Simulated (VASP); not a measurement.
Output of a VASP run:

**OSZICAR**
```
...
DAV:   7    -0.160760497940E+01   -0.14026E-07   -0.81794E-08   336   0.227E-03
   2 F= -.16076050E+01 E0= -.16076050E+01  d E =-.913196E-02
       N       E                     dE             d eps       ncg     rms          rms(c)
DAV:   1    -0.160699564792E+01    0.60932E-03   -0.34310E+00   612   0.862E+00    0.601E-01
DAV:   2    -0.162057437624E+01   -0.13579E-01   -0.15696E-01   656   0.238E+00    0.241E-01
DAV:   3    -0.162029392530E+01    0.28045E-03   -0.30128E-03   720   0.458E-01    0.204E-01
DAV:   4    -0.162004234295E+01    0.25158E-03   -0.35652E-04   878   0.181E-01    0.781E-02
DAV:   5    -0.161999114475E+01    0.51198E-04   -0.14917E-04   884   0.125E-01    0.194E-02
DAV:   6    -0.161999240023E+01   -0.12555E-05   -0.15511E-05   656   0.283E-02    0.220E-02
DAV:   7    -0.161999259240E+01   -0.19217E-06   -0.60806E-07   700   0.631E-03    0.159E-02
DAV:   8    -0.161999281878E+01   -0.22638E-06   -0.85036E-07   620   0.692E-03    0.116E-03
DAV:   9    -0.161999281519E+01    0.35898E-08   -0.74427E-08   336   0.222E-03
   3 F= -.16199928E+01 E0= -.16199928E+01  d E =-.215198E-01
       N       E                     dE             d eps       ncg     rms          rms(c)
DAV:   1    -0.161998855883E+01    0.42600E-05   -0.98482E-03   614   0.461E-01    0.321E-02
DAV:   2    -0.162002490358E+01   -0.36345E-04   -0.42112E-04   658   0.127E-01    0.121E-02
DAV:   3    -0.162002407287E+01    0.83071E-06   -0.81156E-06   730   0.245E-02    0.100E-02
DAV:   4    -0.162002314452E+01    0.92835E-06   -0.10394E-06   788   0.109E-02    0.349E-03
DAV:   5    -0.162002289945E+01    0.24506E-06   -0.32631E-07   560   0.605E-03    0.122E-03
DAV:   6    -0.162002288736E+01    0.12093E-07   -0.66225E-08   320   0.253E-03
   4 F= -.16200229E+01 E0= -.16200229E+01  d E =-.215499E-01
       N       E                     dE             d eps       ncg     rms          rms(c)
DAV:   1    -0.162069211872E+01   -0.66922E-03   -0.35394E-02   612   0.136E+00    0.124E-01
DAV:   2    -0.162038959613E+01    0.30252E-03   -0.13845E-03   808   0.392E-01    0.732E-02
DAV:   3    -0.162021462878E+01    0.17497E-03   -0.23027E-04   774   0.185E-01    0.302E-02
DAV:   4    -0.162019667828E+01    0.17951E-04   -0.56849E-05   842   0.883E-02    0.699E-03
DAV:   5    -0.162019704296E+01   -0.36468E-06   -0.45556E-06   904   0.195E-02    0.376E-03
DAV:   6    -0.162019717804E+01   -0.13508E-06   -0.28364E-07   574   0.490E-03    0.126E-03
DAV:   7    -0.162019722518E+01   -0.47139E-07   -0.59273E-08   344   0.218E-03
   5 F= -.16201972E+01 E0= -.16201972E+01  d E =-.174338E-03
       N       E                     dE             d eps       ncg     rms          rms(c)
DAV:   1    -0.162406533360E+01   -0.38682E-02   -0.26348E-01   612   0.370E+00    0.336E-01
DAV:   2    -0.162181720780E+01    0.22481E-02   -0.10174E-02   688   0.963E-01    0.199E-01
DAV:   3    -0.162053731869E+01    0.12799E-02   -0.17054E-03   702   0.422E-01    0.837E-02
DAV:   4    -0.162039545492E+01    0.14186E-03   -0.35933E-04   842   0.236E-01    0.213E-02
DAV:   5    -0.162039845450E+01   -0.29996E-05   -0.41685E-05   832   0.548E-02    0.109E-02
DAV:   6    -0.162039939895E+01   -0.94445E-06   -0.22730E-06   640   0.138E-02    0.386E-03
DAV:   7    -0.162039981232E+01   -0.41337E-06   -0.53412E-07   644   0.603E-03    0.151E-03
DAV:   8    -0.162039981425E+01   -0.19286E-08   -0.24673E-08   328   0.182E-03
   6 F= -.16203998E+01 E0= -.16203998E+01  d E =-.376927E-03
```

**OUTCAR**
```
------------------------ aborting loop because EDIFF is reached ----------------------------------------
  FORCE on cell =-STRESS in cart. coord.  units (eV):
  Direction    XX          YY          ZZ          XY          YZ          ZX
  --------------------------------------------------------------------------------------
  Total        0.7480035      0.7480036      0.7490609      0.0000000     -0.0000000      0.0000000
  in kB       10.0498542     10.0498554     10.0640606      0.0000000     -0.0000000      0.0000000
  external PRESSURE =      10.0545901 kB  Pullay stress =       0.0000000 kB
  volume of cell :      119.25
      direct lattice vectors                 reciprocal lattice vectors
     2.238454606 -3.877117321 -0.000000000     0.223368389 -0.128961793 -0.000000000
     2.238454606  3.877117321  0.000000000     0.223368389  0.128961793  0.000000000
     0.000000000 -0.000000000  6.870166038    -0.000000000 -0.000000000  0.145556890
  FREE ENERGIE OF THE ION-ELECTRON SYSTEM (eV)
  ---------------------------------------------------
  free  energy   TOTEN  =        -1.6203998143 eV

  energy  without entropy=       -1.6203998143  energy(sigma->0) =       -1.62039981

 reached required accuracy - stopping structural energy minimisation
```
(Selected blocks of OUTCAR.)

POSCAR:
```
PbI2
1
    2.2349503025    -3.8710476320     0.0000000000
    2.2349503025     3.8710476320     0.0000000000
    0.0000000000     0.0000000000     6.8917272630
Pb I
1 2
Direct
  0.0000000000   0.0000000000   0.0000000000
  0.3333330000   0.6666670000   0.2693141489
  0.6666670000   0.3333330000   0.7306858511
```

Question: Reconstruct the remaining input files.

Answer: One answer among several that fit: the input of the run itself, optB86b-vdW, plane waves, VASP's PBE PAW potentials (set 64).

INCAR:
```
SYSTEM = PbI2
PREC = Accurate
ENCUT = 520
EDIFF = 1E-7
NELM = 100
ALGO = Normal
LREAL = .FALSE.
LASPH = .TRUE.
ISMEAR = 0
SIGMA = 0.05
GGA = MK
PARAM1 = 0.1234
PARAM2 = 1.0
LUSE_VDW = .TRUE.
AGGAC = 0.0
LMAXMIX = 4
LWAVE = .FALSE.
LCHARG = .FALSE.
ISIF = 4
IBRION = 2
NSW = 30
EDIFFG = -0.01
```

**KPOINTS**
```
Automatic mesh
0
Gamma
6 6 3
0 0 0
```

POTCAR, in this order: Pb_d I (PBE.64 set). Program: vasp_std.

The compound is PbI2 in the 1T layered structure. This cell is one point of a volume scan, at 0.94 of the reference volume. Symmetry was kept, so distortions that lower it aren't found.
